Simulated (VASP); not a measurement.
All values below come from revTPSS meta-GGA, VASP's PBE PAW potentials (set 64) (plane waves; VASP 6.6.1).

VASP ran on this input.

**KPOINTS**
```
K-points
0
G
15 15 15
```

INCAR:
```
SYSTEM=TiN
PREC=Accurate; ENCUT=520; LREAL=.False.
LASPH=.True.
EDIFF=1E-7; NELM=100; ALGO=Normal
LMAXMIX=4; LMIXTAU=.True.
ISMEAR=1; SIGMA=0.1
METAGGA=RTPSS
ISIF=2
LWAVE=.False.; LCHARG=.False.
```

**POSCAR**
```
TiN
1
    0.0000000000     2.0767225505     2.0767225505
    2.0767225505     0.0000000000     2.0767225505
    2.0767225505     2.0767225505     0.0000000000
Ti N
1 1
Direct
  0.0000000000   0.0000000000   0.0000000000
  0.5000000000   0.5000000000   0.5000000000
```

POTCAR, in this order: Ti_sv N (PBE.64 set). Program: vasp_std.

The run wrote:

OSZICAR:
```
       N       E                     dE             d eps       ncg     rms          rms(c)
DAV:   1     0.140545837099E+03    0.14055E+03   -0.87796E+03  2900   0.177E+03
DAV:   2    -0.278130237805E+02   -0.16836E+03   -0.16117E+03  3136   0.504E+02
DAV:   3    -0.468752213609E+02   -0.19062E+02   -0.18292E+02  4612   0.147E+02
DAV:   4    -0.479696650291E+02   -0.10944E+01   -0.10652E+01  3812   0.338E+01
DAV:   5    -0.480593321637E+02   -0.89667E-01   -0.89418E-01  4564   0.766E+00    0.216E+01
DAV:   6    -0.166831130109E+02    0.31376E+02   -0.19660E+01  4008   0.449E+01    0.106E+01
DAV:   7    -0.211518186440E+02   -0.44687E+01   -0.26480E+01  3500   0.723E+01    0.487E+00
DAV:   8    -0.202941887730E+02    0.85763E+00   -0.58408E+00  3336   0.330E+01    0.450E+00
DAV:   9    -0.207172491100E+02   -0.42306E+00   -0.28951E+00  4428   0.141E+01    0.456E+00
DAV:  10    -0.207566551070E+02   -0.39406E-01   -0.34250E+00  3728   0.151E+01    0.133E+00
DAV:  11    -0.207680477050E+02   -0.11393E-01   -0.11963E-01  3072   0.359E+00    0.122E+00
DAV:  12    -0.207630310294E+02    0.50167E-02   -0.17750E-02  3520   0.118E+00    0.947E-01
DAV:  13    -0.207608820520E+02    0.21490E-02   -0.59441E-02  3296   0.266E+00    0.626E-01
DAV:  14    -0.207596644877E+02    0.12176E-02   -0.36677E-03  3056   0.801E-01    0.503E-01
DAV:  15    -0.207595058692E+02    0.15862E-03   -0.78721E-04  3576   0.336E-01    0.429E-01
DAV:  16    -0.207584345476E+02    0.10713E-02   -0.89835E-04  3184   0.410E-01    0.261E-01
DAV:  17    -0.207581995666E+02    0.23498E-03   -0.39722E-04  3360   0.264E-01    0.166E-01
DAV:  18    -0.207579288171E+02    0.27075E-03   -0.70640E-04  3560   0.193E-01    0.502E-02
DAV:  19    -0.207579244555E+02    0.43615E-05   -0.35974E-05  2984   0.913E-02    0.202E-02
DAV:  20    -0.207579240960E+02    0.35952E-06   -0.79655E-06  3364   0.257E-02    0.148E-02
DAV:  21    -0.207579260284E+02   -0.19324E-05   -0.41568E-06  3760   0.290E-02    0.104E-02
DAV:  22    -0.207579261456E+02   -0.11722E-06   -0.32076E-06  4332   0.255E-02    0.265E-03
DAV:  23    -0.207579270186E+02   -0.87303E-06   -0.61039E-08  1480   0.359E-03    0.242E-03
DAV:  24    -0.207579264786E+02    0.54004E-06   -0.42951E-08  1444   0.402E-03    0.937E-04
DAV:  25    -0.207579269518E+02   -0.47315E-06   -0.27970E-08  1452   0.300E-03    0.459E-04
DAV:  26    -0.207579267534E+02    0.19838E-06   -0.12211E-08  1444   0.176E-03    0.164E-04
DAV:  27    -0.207579267742E+02   -0.20825E-07   -0.26406E-09  1452   0.766E-04
   1 F= -.20757927E+02 E0= -.20757985E+02  d E =0.176143E-03
```

### OUTCAR
```
------------------------ aborting loop because EDIFF is reached ----------------------------------------
  FORCE on cell =-STRESS in cart. coord.  units (eV):
  Direction    XX          YY          ZZ          XY          YZ          ZX
  --------------------------------------------------------------------------------------
  Total        2.2890043      2.2890043      2.2890043      0.0000000      0.0000000      0.0000000
  in kB      204.7348408    204.7348408    204.7348408      0.0000000      0.0000000      0.0000000
  external PRESSURE =     204.7348408 kB  Pullay stress =       0.0000000 kB
  volume of cell :       17.91
      direct lattice vectors                 reciprocal lattice vectors
     0.000000000  2.076722550  2.076722550    -0.240763986  0.240763986  0.240763986
     2.076722550  0.000000000  2.076722550     0.240763986 -0.240763986  0.240763986
     2.076722550  2.076722550  0.000000000     0.240763986  0.240763986 -0.240763986
 POSITION                                       TOTAL-FORCE (eV/Angst)
 -----------------------------------------------------------------------------------
      0.00000      0.00000      0.00000        -0.000000      0.000000      0.000000
      2.07672      2.07672      2.07672         0.000000      0.000000     -0.000000
 -----------------------------------------------------------------------------------
    total drift:                                0.000000     -0.000000     -0.000000
  FREE ENERGIE OF THE ION-ELECTRON SYSTEM (eV)
  ---------------------------------------------------
  free  energy   TOTEN  =       -20.7579267742 eV

  energy  without entropy=      -20.7581029170  energy(sigma->0) =      -20.75798549
```
(Selected blocks of OUTCAR.)

The compound is TiN in the rock salt structure. This cell is one point of a volume scan, at 0.94 of the reference volume. The electron count is odd and the run is not spin-polarised, which forces a metal.
